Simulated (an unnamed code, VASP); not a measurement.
## Cross-check of Si10H (H-terminated Si(111)) between VASP and the unnamed code

Aim: how closely do two programs agree when they are given the same cell, functional and k mesh? The structure shown is the end of the VASP relaxation below.

Calculated with the unnamed code; plane waves, with VASP 6.6.1 beside it; single point at PBE and band structure at PBE.

**1. Set-up**

The cell holds 22 atoms: 20 Si and 2 H. Cell: a = 3.867 Å, b = 3.867 Å, c = 48.145 Å, α = 90.0°, β = 90.0°, γ = 60.0°. It derives from Si. As first built, before any earlier steps moved the atoms: 20 layers of Si at this functional's lattice, H on top and H below. Vacuum lies along c.

**2. VASP: relaxation, PBE**

This run makes the geometry at which the two programs are then compared.

Lines of VASP's logs that name or quote its potential files are left out.

INCAR

```
SYSTEM = Si10H
PREC = Normal
ENCUT = 320
EDIFF = 1E-05
NELM = 120
ISMEAR = 0
SIGMA = 0.03
LREAL = Auto
ALGO = Fast
GGA = PE
NBANDS = 63
LORBIT = 11
LWAVE = .FALSE.
LCHARG = .FALSE.
KPAR = 4
IBRION = 2
NSW = 60
ISIF = 2
EDIFFG = -0.03
POTIM = 0.4
MAXMIX = 40
IDIPOL = 3
LDIPOL = .TRUE.
DIPOL = 0.5 0.5 0.5
```

POSCAR

```
Si10H
1.0
    3.8669468306      0.0000000000      0.0000000000
    1.9334734153      3.3488741904      0.0000000000
    0.0000000000      0.0000000000     48.1454770087
Si H
20 2
Direct
    0.6666666700      0.6666666700      0.1966955300
    0.0000000000      0.0000000000      0.2130903600
    0.0000000000      0.0000000000      0.2622748700
    0.3333333300      0.3333333300      0.2786697100
    0.3333333300      0.3333333300      0.3278542200
    0.6666666700      0.6666666700      0.3442490500
    0.6666666700      0.6666666700      0.3934335600
    0.0000000000      0.0000000000      0.4098284000
    0.0000000000      0.0000000000      0.4590129100
    0.3333333300      0.3333333300      0.4754077500
    0.3333333300      0.3333333300      0.5245922500
    0.6666666700      0.6666666700      0.5409870900
    0.6666666700      0.6666666700      0.5901716000
    0.0000000000      0.0000000000      0.6065664400
    0.0000000000      0.0000000000      0.6557509500
    0.3333333300      0.3333333300      0.6721457800
    0.3333333300      0.3333333300      0.7213302900
    0.6666666700      0.6666666700      0.7377251300
    0.6666666700      0.6666666700      0.7869096400
    0.0000000000      0.0000000000      0.8033044700
    0.6666666700      0.6666666700      0.1661630600
    0.0000000000      0.0000000000      0.8338369400
```

KPOINTS

```
Automatic mesh
0
Gamma
9 9 1
0 0 0
```

PAW data sets: Si and H (PBE family, release 64).

Launch:

```console
$ mpirun -np 4 vasp_std
```

Numbers of over 12 decimals in the logs are rounded to 6 here.

Log:

```text
[banner, memory and clock lines left out]
running    4 mpi-ranks, on    1 nodes
 distrk:  each k-point on    1 cores,    4 groups
 distr:  one band on    1 cores,    1 groups

 POSCAR found type information on POSCAR SiH
 POSCAR found :  2 types and      22 ions
 LDA part: xc-table for (Slater+PW92), standard interpolation
 POSCAR, INCAR and KPOINTS ok, starting setup
 FFT: planning ... GRIDC
 FFT: planning ... GRID_SOFT
 FFT: planning ... GRID
 WAVECAR not read
 entering main loop
       N       E                     dE             d eps       ncg     rms          rms(c)
DAV:   1     0.204167948898E+03    0.20417E+03   -0.22347E+04  1512   0.697E+02
DAV:   2    -0.961980398832E+02   -0.30037E+03   -0.28270E+03  1958   0.150E+02
DAV:   3    -0.116538263086E+03   -0.20340E+02   -0.19966E+02  1858   0.372E+01
DAV:   4    -0.117354237267E+03   -0.81597E+00   -0.81197E+00  2304   0.843E+00
DAV:   5    -0.117375756082E+03   -0.21519E-01   -0.21503E-01  2048   0.132E+00    0.161E+01
RMM:   6    -0.115777041847E+03    0.15987E+01   -0.76874E-01  1512   0.211E+00    0.970E+00
RMM:   7    -0.115024736654E+03    0.75231E+00   -0.20847E+00  1544   0.363E+00    0.763E-01
RMM:   8    -0.115025487569E+03   -0.75091E-03   -0.17995E-01  1546   0.124E+00    0.301E-01
RMM:   9    -0.115027919757E+03   -0.24322E-02   -0.44588E-02  1713   0.584E-01    0.310E-01
RMM:  10    -0.115028728090E+03   -0.80833E-03   -0.85823E-03  1852   0.253E-01    0.402E-01
RMM:  11    -0.115027573542E+03    0.11545E-02   -0.36795E-03  1516   0.150E-01    0.361E-01
RMM:  12    -0.115027594608E+03   -0.21066E-04   -0.85643E-04  1642   0.711E-02    0.388E-01
RMM:  13    -0.115027964156E+03   -0.36955E-03   -0.11132E-03  1535   0.708E-02    0.429E-01
RMM:  14    -0.115028156335E+03   -0.19218E-03   -0.29963E-04  1520   0.364E-02    0.466E-01
RMM:  15    -0.115028739321E+03   -0.58299E-03   -0.16715E-04  1444   0.290E-02    0.549E-01
RMM:  16    -0.115029133297E+03   -0.39398E-03   -0.21657E-04  1475   0.276E-02    0.655E-01
RMM:  17    -0.115029249696E+03   -0.11640E-03   -0.68591E-05  1316   0.171E-02    0.716E-01
RMM:  18    -0.115029255143E+03   -0.54476E-05   -0.11895E-05  1050   0.926E-03
   1 F= -.11502926E+03 E0= -.11502926E+03  d E =-.115029E+03
[...]
2 F= -.11505048E+03 E0= -.11505048E+03  d E =-.212215E-01
[...]
3 F= -.11505588E+03 E0= -.11505588E+03  d E =-.266286E-01
[...]
4 F= -.11505588E+03 E0= -.11505588E+03  d E =-.266224E-01
 curvature:  -0.34 expect dE=-0.101E-03 dE for cont linesearch -0.698E-05
 ZBRENT: accuracy reached
 trial: gam=-0.01236 g(F)=  0.294E-03 g(S)=  0.000E+00 ort = 0.127E-02 (trialstep = 0.934E+00)
 search vector abs. value=  0.275E-03
 bond charge predicted
       N       E                     dE             d eps       ncg     rms          rms(c)
DAV:   1    -0.115056052270E+03   -0.17559E-03   -0.23932E-03  1656   0.140E-01    0.226E-02
RMM:   2    -0.115056091570E+03   -0.39300E-04   -0.29381E-04  1533   0.447E-02    0.436E-02
RMM:   3    -0.115056067260E+03    0.24310E-04   -0.67263E-05  1424   0.231E-02    0.124E-02
RMM:   4    -0.115056061240E+03    0.60198E-05   -0.20274E-05  1094   0.120E-02
   5 F= -.11505606E+03 E0= -.11505606E+03  d E =-.183702E-03
 trial-energy change:   -0.000184  1 .order   -0.000183   -0.000260   -0.000106
 step:   1.5765(harm=  1.5765)  dis= 0.00242  next Energy=  -115.056097 (dE=-0.220E-03)
 reached required accuracy - stopping structural energy minimisation
```

Hardware: 4 MPI ranks of Intel Xeon 6975P-C (Granite Rapids), shared host.

Parts of OUTCAR (step 2):

```text
ion  position               nearest neighbor table
   1  0.667  0.667  0.197-  21 1.47   2 2.37   2 2.37   2 2.37
   2  0.000  0.000  0.213-   1 2.37   1 2.37   1 2.37   3 2.37
   3  0.000  0.000  0.262-   4 2.37   2 2.37   4 2.37   4 2.37
   4  0.333  0.333  0.279-   3 2.37   5 2.37   3 2.37   3 2.37
   5  0.333  0.333  0.328-   6 2.37   6 2.37   6 2.37   4 2.37
   6  0.667  0.667  0.344-   5 2.37   5 2.37   5 2.37   7 2.37
   7  0.667  0.667  0.393-   8 2.37   6 2.37   8 2.37   8 2.37
   8  0.000  0.000  0.410-   7 2.37   9 2.37   7 2.37   7 2.37
   9  0.000  0.000  0.459-  10 2.37   8 2.37  10 2.37  10 2.37
  10  0.333  0.333  0.475-  11 2.37   9 2.37   9 2.37   9 2.37
  11  0.333  0.333  0.525-  10 2.37  12 2.37  12 2.37  12 2.37
  12  0.667  0.667  0.541-  11 2.37  11 2.37  13 2.37  11 2.37
  13  0.667  0.667  0.590-  14 2.37  12 2.37  14 2.37  14 2.37
  14  0.000  0.000  0.607-  13 2.37  15 2.37  13 2.37  13 2.37
  15  0.000  0.000  0.656-  16 2.37  16 2.37  16 2.37  14 2.37
  16  0.333  0.333  0.672-  15 2.37  15 2.37  15 2.37  17 2.37
  17  0.333  0.333  0.721-  18 2.37  18 2.37  16 2.37  18 2.37
  18  0.667  0.667  0.738-  17 2.37  17 2.37  19 2.37  17 2.37
  19  0.667  0.667  0.787-  20 2.37  20 2.37  20 2.37  18 2.37
  20  0.000  0.000  0.803-  22 1.47  19 2.37  19 2.37  19 2.37
  21  0.667  0.667  0.166-   1 1.47
  22  0.000  0.000  0.834-  20 1.47

  LATTYP: Found a hexagonal cell.
 ALAT       =     3.8669468306
 C/A-ratio  =    12.4505143509

 Subroutine GETGRP returns: Found 12 space group operations
 (whereof  6 operations were pure point group operations)

The static configuration has the point symmetry C_3v.
 The point group associated with its full space group is D_3d.

 Found     12 irreducible k-points:

   k-points           NKPTS =     12   k-points in BZ     NKDIM =     12   number of bands    NBANDS=     63

   dimension x,y,z NGX =    18 NGY =   18 NGZ =  216
   dimension x,y,z NGXF=    36 NGYF=   36 NGZF=  432

   ENCUT  =  320.0 eV  23.52 Ry    4.85 a.u.   5.64  5.64 70.22*2*pi/ulx,y,z

   NELECT =      82.0000    total number of electrons

 k-points in reciprocal lattice and weights: Automatic mesh
   0.00000000  0.00000000  0.00000000       0.012
   0.11111111 -0.00000000  0.00000000       0.074
   0.22222222  0.00000000  0.00000000       0.074
   0.33333333  0.00000000  0.00000000       0.074
   0.44444444  0.00000000  0.00000000       0.074
   0.22222222  0.11111111  0.00000000       0.074
   0.33333333  0.11111111  0.00000000       0.148
   0.44444444  0.11111111  0.00000000       0.148
  -0.44444444  0.11111111  0.00000000       0.074
   0.44444444  0.22222222  0.00000000       0.074
  -0.44444444  0.22222222  0.00000000       0.148
  -0.33333333  0.33333333  0.00000000       0.025

 dipolmoment           0.000000      0.000000     -0.000000 electrons x Angstroem

 average (electrostatic) potential at core
       1 -86.8873       2 -86.8815       3 -86.9669       4 -86.9641       5 -86.9674
       6 -86.9673       7 -86.9663       8 -86.9653       9 -86.9636      10 -86.9630
      11 -86.9630      12 -86.9636      13 -86.9653      14 -86.9663      15 -86.9673
      16 -86.9674      17 -86.9641      18 -86.9669      19 -86.8816      20 -86.8873
      21 -34.3540      22 -34.3540

 E-fermi :   2.2612

 k-point     1 :       0.0000    0.0000    0.0000
  band No.  band energies     occupation
    ...
     37       1.8733      2.00000
     38       1.9990      2.00000
     39       1.9990      2.00000
     40       2.1005      2.00000
     41       2.1005      2.00000
     42       3.6200      0.00000
     43       3.6698      0.00000
     44       3.7548      0.00000
     45       3.8677      0.00000
     46       4.0096      0.00000
    ...

 k-point     2 :       0.1111   -0.0000    0.0000
  band No.  band energies     occupation
    ...
     37       1.4806      2.00000
     38       1.6721      2.00000
     39       1.7726      2.00000
     40       1.8290      2.00000
     41       1.9392      2.00000
     42       4.2475      0.00000
     43       4.2961      0.00000
     44       4.3378      0.00000
     45       4.3783      0.00000
     46       4.4122      0.00000
    ...

 k-point     3 :       0.2222    0.0000    0.0000
  band No.  band energies     occupation
    ...
     37       1.0355      2.00000
     38       1.2402      2.00000
     39       1.4066      2.00000
     40       1.4165      2.00000
     41       1.5399      2.00000
     42       3.4904      0.00000
     43       3.6662      0.00000
     44       3.7984      0.00000
     45       3.8985      0.00000
     46       4.0710      0.00000
    ...

  Total       -0.4847736     -0.4847736     -0.8769319      0.0000000      0.0000000     -0.0000000
  in kB       -1.2457389     -1.2457389     -2.2534811      0.0000000      0.0000000     -0.0000000
  external PRESSURE =      -1.5816530 kB  Pullay stress =       0.0000000 kB

  energy-cutoff  :      320.00
  volume of cell :      623.48
      direct lattice vectors                 reciprocal lattice vectors
     3.866946831  0.000000000  0.000000000     0.258601952 -0.149303907  0.000000000
     1.933473415  3.348874190  0.000000000     0.000000000  0.298607814  0.000000000
     0.000000000  0.000000000 48.145477009     0.000000000  0.000000000  0.020770383

 POSITION                                       TOTAL-FORCE (eV/Angst)
 -----------------------------------------------------------------------------------
      3.86695      2.23258      9.49120         0.000000     -0.000000      0.024340
      5.80042      3.34887     10.25603        -0.000000     -0.000000      0.002452
      3.86695      0.00000     12.62535        -0.000000     -0.000000     -0.011547
      1.93347      1.11629     13.41542        -0.000000     -0.000000     -0.012873
      1.93347      1.11629     15.78540         0.000000      0.000000     -0.003711
      3.86695      2.23258     16.57321        -0.000000     -0.000000     -0.002217
      3.86695      2.23258     18.94245        -0.000000     -0.000000      0.001083
      1.93347      3.34887     19.73188        -0.000000     -0.000000      0.002941
      0.00000      0.00000     22.09893        -0.000000     -0.000000      0.002717
      1.93347      1.11629     22.88992         0.000000     -0.000000      0.001727
      1.93347      1.11629     25.25556        -0.000000      0.000000     -0.001727
      3.86695      2.23258     26.04655        -0.000000      0.000000     -0.002717
      3.86695      2.23258     28.41360         0.000000     -0.000000     -0.002941
      0.00000      0.00000     29.20303         0.000000     -0.000000     -0.001083
      0.00000      0.00000     31.57226         0.000000     -0.000000      0.002217
      1.93347      1.11629     32.36008        -0.000000     -0.000000      0.003711
      1.93347      1.11629     34.73005         0.000000      0.000000      0.012873
      3.86695      2.23258     35.52013         0.000000      0.000000      0.011547
      3.86695      2.23258     37.88945         0.000000      0.000000     -0.002452
      3.86695      0.00000     38.65428        -0.000000      0.000000     -0.024340
      3.86695      2.23258      7.98487         0.000000     -0.000000      0.012413
      5.80042      3.34887     40.16061        -0.000000     -0.000000     -0.012413
 -----------------------------------------------------------------------------------
    total drift:                               -0.000002     -0.000001     -0.000010

  FREE ENERGIE OF THE ION-ELECTRON SYSTEM (eV)
  ---------------------------------------------------
  free  energy   TOTEN  =      -115.0560612402 eV

  energy  without entropy=     -115.0560612402  energy(sigma->0) =     -115.05606124

 reached required accuracy - stopping structural energy minimisation

 vacuum level on the upper side and lower side of the slab         6.517         6.517

 total charge
# of ion       s       p       d       tot
------------------------------------------
    1        0.742   0.960   0.000   1.702
    2        0.746   0.946   0.000   1.693
    3        0.749   0.932   0.000   1.681
    4        0.751   0.931   0.000   1.681
    5        0.751   0.931   0.000   1.681
    6        0.751   0.931   0.000   1.682
    7        0.751   0.930   0.000   1.681
    8        0.751   0.931   0.000   1.682
    9        0.751   0.930   0.000   1.681
   10        0.751   0.931   0.000   1.682
   11        0.751   0.931   0.000   1.682
   12        0.751   0.930   0.000   1.681
   13        0.751   0.931   0.000   1.682
   14        0.751   0.930   0.000   1.681
   15        0.751   0.931   0.000   1.682
   16        0.751   0.931   0.000   1.681
   17        0.751   0.931   0.000   1.681
   18        0.749   0.932   0.000   1.681
   19        0.746   0.946   0.000   1.693
   20        0.742   0.960   0.000   1.702
   21        0.560   0.012   0.000   0.572
   22        0.560   0.012   0.000   0.572
--------------------------------------------------
tot         16.110  18.729   0.000  34.839

[... 3 further parts left out ...]
```

CONTCAR:

```
Si10H
   1.00000000000000
     3.8669468305999999    0.0000000000000000    0.0000000000000000
     1.9334734152999999    3.3488741904000001    0.0000000000000000
     0.0000000000000000    0.0000000000000000   48.1454770086999986
  Si              H
    20     2
Direct
     0.6666666699999979    0.6666666699999979    0.1971358404073131
     1.0000000000000000    1.0000000000000000    0.2130217003048183
     1.0000000000000000    0.0000000000000000    0.2622332924650453
     0.3333333300000021    0.3333333300000021    0.2786434692160140
     0.3333333300000021    0.3333333300000021    0.3278688288856221
     0.6666666699999979    0.6666666699999979    0.3442319978567189
     0.6666666699999979    0.6666666699999979    0.3934418841452481
     0.0000000000000000    1.0000000000000000    0.4098386963733322
     0.0000000000000000    0.0000000000000000    0.4590031846089027
     0.3333333300000021    0.3333333300000021    0.4754324057347817
     0.3333333300000021    0.3333333300000021    0.5245675942652184
     0.6666666699999979    0.6666666699999979    0.5409968153910972
     0.6666666699999979    0.6666666699999979    0.5901613036266680
     0.0000000000000000    0.0000000000000000    0.6065581158547519
     0.0000000000000000    0.0000000000000000    0.6557680021432811
     0.3333333300000021    0.3333333300000021    0.6721311711143779
     0.3333333300000021    0.3333333300000021    0.7213565307839860
     0.6666666699999979    0.6666666699999979    0.7377667075349547
     0.6666666699999979    0.6666666699999979    0.7869782996951817
     1.0000000000000000    0.0000000000000000    0.8028641595926869
     0.6666666699999979    0.6666666699999979    0.1658488445550861
     1.0000000000000000    1.0000000000000000    0.8341511554449138
```

The gap is read on the k-mesh alone, so it is an upper bound where the band edges lie off the mesh. The run keeps the 12 symmetry operations of its start, so it cannot find a distortion of lower symmetry.

(Part 1 of 3 ends here.)

[Lines on the potential files, build, host, timing and source positions are cut from VASP's logs without a mark.]

[Logs are printed without paths, hosts, clocks, repeated set-up lines and the standing remarks that a program may print on its own settings, such as how far it seeks lower states.]

[Hosts, paths, dates, database ids (printed as entryN), source tags and the programs' standing remarks are cut or masked in the printed files.]
